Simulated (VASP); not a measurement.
Input:

```
CELL_PARAMETERS angstrom
      1.84725    -3.19952     0.00000
      1.84725     3.19952     0.00000
      0.00000     0.00000     5.54885
ATOMIC_POSITIONS crystal
  Mn 0.00000 0.00000 0.50000
  Mn 0.00000 0.00000 0.00000
  As 0.33333 0.66667 0.25000
  As 0.66667 0.33333 0.75000
```
Starting moments (μB, in the order of the record's atoms Mn Mn As As): 2.8 2.8 -0.1 -0.1.

Calculation: optB88-vdW, VASP's PBE PAW potentials (set 64) (plane waves; VASP 6.6.1). Numerical set-up: 520 eV cut-off, 10×10×6 Γ-centred mesh, first-order Methfessel-Paxton smearing of 0.10 eV, potentials Mn_pv As.

Problem. What does the run give for the cell moment, energy per atom (σ→0), pressure, band gap (on the k-mesh) with the smallest direct gap where there is one?

Solution. 
| Item | Value |
|---|---|
| band gap (on the k-mesh) | none (metal, semimetal or under 0.01 eV) |
| cell moment | 5.73 μB |
| energy per atom (σ→0) | -4.541 eV/atom |
| pressure | -2.62 GPa |

Problem. Give the moment on each site (PAW-sphere projection).

Solution. 
| site | moment (μB) |
|---|---|
| Mn1 | 2.93 |
| Mn2 | 2.93 |
| As3 | -0.12 |
| As4 | -0.12 |

Total energies compare only between runs with the same potentials, cut-off and functional.

The compound is MnAs in the NiAs type structure. This cell is one point of a volume scan, at 1.03 of the reference volume.
